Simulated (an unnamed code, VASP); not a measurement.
# HfGe: VASP beside the unnamed code, part 2 of 2

One calculation is typed for both programs; each brings its own data sets. How far apart do they land? The cell is generated by rule, not measured, and may not be a known phase. The cell is taken from a series of runs on this material, whose earlier steps may have relaxed, scaled, displaced or heated it; both programs get it as it stands.

VASP 6.6.1 and the unnamed code.

So far: Starting point; the unnamed code: zone-centre phonons, PBEsol; VASP: zone-centre phonons, PBEsol.

### 3. VASP: zone-centre phonons, PBEsol (continued)

Level of this step: PBEsol; plane waves and PAW (Hf_pv, Ge_d); invented cell (VASP).

Numbers of over 12 decimals in the logs are rounded to 6 here.

From OUTCAR (step 3):

```text
ion  position               nearest neighbor table
   1  0.000  0.000  0.000-   2 2.86   2 2.86   2 2.86   2 2.86   2 2.86   2 2.86   2 2.86   2 2.86

  LATTYP: Found a simple cubic cell.
 ALAT       =     3.3060226255

 Subroutine GETGRP returns: Found 48 space group operations
 (whereof 48 operations were pure point group operations)

The static configuration has the point symmetry O_h .

 Found    165 irreducible k-points:

   k-points           NKPTS =    165   k-points in BZ     NKDIM =    165   number of bands    NBANDS=     18

   dimension x,y,z NGX =    24 NGY =   24 NGZ =   24
   dimension x,y,z NGXF=    48 NGYF=   48 NGZF=   48

   ENCUT  =  500.0 eV  36.75 Ry    6.06 a.u.   6.03  6.03  6.03*2*pi/ulx,y,z

   NELECT =      24.0000    total number of electrons

 k-points in reciprocal lattice and weights: Automatic mesh
   0.00000000  0.00000000  0.00000000       0.000
   0.06250000  0.00000000  0.00000000       0.001
   0.12500000  0.00000000  0.00000000       0.001
   0.18750000  0.00000000  0.00000000       0.001
   0.25000000  0.00000000  0.00000000       0.001
   0.31250000  0.00000000  0.00000000       0.001
   0.37500000  0.00000000  0.00000000       0.001
   0.43750000  0.00000000  0.00000000       0.001
   0.50000000  0.00000000  0.00000000       0.001
[...]
0.50000000  0.50000000  0.43750000       0.001
   0.50000000  0.50000000  0.50000000       0.000

 average (electrostatic) potential at core
       1 -35.2850       2 -71.7728

  Total       -0.0777835     -0.0777835     -0.0777835      0.0000000     -0.0000000      0.0000000
  in kB       -3.4488988     -3.4488988     -3.4488988      0.0000000     -0.0000000      0.0000000
  external PRESSURE =      -3.4488988 kB  Pullay stress =       0.0000000 kB

  energy-cutoff  :      500.00
  volume of cell :       36.13
      direct lattice vectors                 reciprocal lattice vectors
     3.306022625  0.000000000  0.000000000     0.302478269  0.000000000  0.000000000
     0.000000000  3.306022625  0.000000000     0.000000000  0.302478269  0.000000000
     0.000000000  0.000000000  3.306022625     0.000000000  0.000000000  0.302478269

 POSITION                                       TOTAL-FORCE (eV/Angst)
 -----------------------------------------------------------------------------------
      0.00000      0.00000      0.00000         0.000000      0.000000      0.000000
      1.65301      1.65301      1.65301         0.000000      0.000000      0.000000
 -----------------------------------------------------------------------------------
    total drift:                                0.000000      0.000000     -0.000000

 Eigenvectors and eigenvalues of the dynamical matrix
 ----------------------------------------------------

   1 f  =    4.621212 THz    29.035931 2PiTHz  154.147040 cm-1    19.111789 meV
             X         Y         Z           dx          dy          dz
      0.000000  0.000000  0.000000    -0.000000   -0.000000   -0.534100
      1.653011  1.653011  1.653011     0.000000    0.000000    0.845421

   2 f  =    4.621212 THz    29.035931 2PiTHz  154.147040 cm-1    19.111789 meV
             X         Y         Z           dx          dy          dz
      0.000000  0.000000  0.000000    -0.000000   -0.534100    0.000000
      1.653011  1.653011  1.653011     0.000000    0.845421    0.000000

   3 f  =    4.621212 THz    29.035931 2PiTHz  154.147040 cm-1    19.111789 meV
             X         Y         Z           dx          dy          dz
      0.000000  0.000000  0.000000     0.534100    0.000000   -0.000000
      1.653011  1.653011  1.653011    -0.845421    0.000000    0.000000

   4 f/i=    0.019939 THz     0.125281 2PiTHz    0.665095 cm-1     0.082461 meV
             X         Y         Z           dx          dy          dz
      0.000000  0.000000  0.000000    -0.099889    0.839499   -0.000000
      1.653011  1.653011  1.653011    -0.063106    0.530359    0.000000

   5 f/i=    0.019939 THz     0.125281 2PiTHz    0.665095 cm-1     0.082461 meV
             X         Y         Z           dx          dy          dz
      0.000000  0.000000  0.000000     0.839499    0.099889    0.000000
      1.653011  1.653011  1.653011     0.530359    0.063106    0.000000

   6 f/i=    0.019939 THz     0.125281 2PiTHz    0.665095 cm-1     0.082461 meV
             X         Y         Z           dx          dy          dz
      0.000000  0.000000  0.000000    -0.000000   -0.000000   -0.845421
      1.653011  1.653011  1.653011     0.000000    0.000000   -0.534100

 ELASTIC MODULI CONTR FROM IONIC RELAXATION (kBar)
 Direction    XX          YY          ZZ          XY          YZ          ZX
 --------------------------------------------------------------------------------
 XX           0.0000      0.0000      0.0000      0.0000      0.0000      0.0000
 YY           0.0000      0.0000      0.0000      0.0000      0.0000      0.0000
 ZZ           0.0000      0.0000      0.0000      0.0000      0.0000      0.0000
 XY           0.0000      0.0000      0.0000      0.0000      0.0000      0.0000
 YZ           0.0000      0.0000      0.0000      0.0000      0.0000      0.0000
 ZX           0.0000      0.0000      0.0000      0.0000      0.0000      0.0000
 --------------------------------------------------------------------------------
```

The PAW data sets were made with PBE, which is usual practice but a small mismatch for other functionals.

### 4. Side by side

Known differences besides the potentials themselves: the data sets hold 40 valence electrons in the unnamed code (on its default PAW (the set named soft_2) files) and 24 in VASP; the cutoff is 420 eV in the unnamed code and 500 eV in VASP; the unnamed code makes its cores anew for this functional, VASP keeps those of its PBE data sets. Total energies have different zeros and are not compared.

Both answers:

| quantity | unnamed code | VASP | difference |
| --- | --- | --- | --- |
| optical mode 1 to 3 (cm⁻¹) | 153.9 | 154.1 | -0.15 % |

Modes are paired by rising frequency, not by their patterns, so a pair may set unlike modes beside each other; they are those without the splitting of longitudinal modes.

### 5. Results

```json
{
  "r.m.s. difference of the optical zone-centre modes, each program's sorted by frequency (zone-centre phonons, PBEsol)": "0.23 cm⁻¹"
}
```

What this shows: The r.m.s. difference of the optical zone-centre modes, each program's sorted by frequency is 0.23 cm⁻¹ (zone-centre phonons, PBEsol). The data sets hold unlike numbers of valence electrons (40 in the unnamed code and 24 in VASP), so part of the differences may come from the potentials. Such differences can come from data sets, numerical settings and the points named under the comparisons, not from the functional's error against experiment.

Run times and hardware (DFPT phonons, PBEsol, HfGe, 2 atoms, k-mesh 16×16×16), on shared hosts:

| program | cutoff | hardware | wall time |
| --- | --- | --- | --- |
| VASP | 500 eV | 2 MPI ranks of Intel Xeon Platinum 8488C (Sapphire Rapids) | not given |
| unnamed code | 420 eV | 4 threads of Intel Xeon 6975P-C (Granite Rapids) | 23 s |

[Lines on the potential files, build, host, timing and source positions are cut from VASP's logs without a mark.]

[Logs are printed without paths, hosts, clocks, repeated set-up lines and the standing remarks that a program may print on its own settings, such as how far it seeks lower states.]

[Hosts, paths, dates, database ids (printed as entryN), source tags and the programs' standing remarks are cut or masked in the printed files.]

[VASP runs that did not converge can be left out without a line of their own.]
